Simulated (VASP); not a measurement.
Take FeGe (B20), without spin-orbit terms, in VASP with PAW potentials, and its band gap.

### Question
One run gives 0.09 eV. Which level is it?
A. r2SCAN (own cell)
B. LDA (own cell)
C. PBEsol (own cell)
D. PBE (own cell)

### Answer
B, LDA (own cell).  The others give 0 (metallic) (r2SCAN (own cell)), 0 (metallic) (PBE (own cell)), 0 (metallic) (PBEsol (own cell)). The states differ too: the LDA run, in the smallest cell, has no magnetic moments, while the other three are ferromagnetic, with about 1.1 μB per Fe in PBE and PBEsol and 2.2 μB in r2SCAN. The small gap is that of the non-magnetic state.

Only levels that ran to the end are used. Left out are those held back, those with too coarse a band path, GW runs whose mesh misses a band edge, hybrids' fits of cells that aren't cubic and levels without matching references; a question may draw on a part of the rest.

The compound is FeGe in the B20 structure.
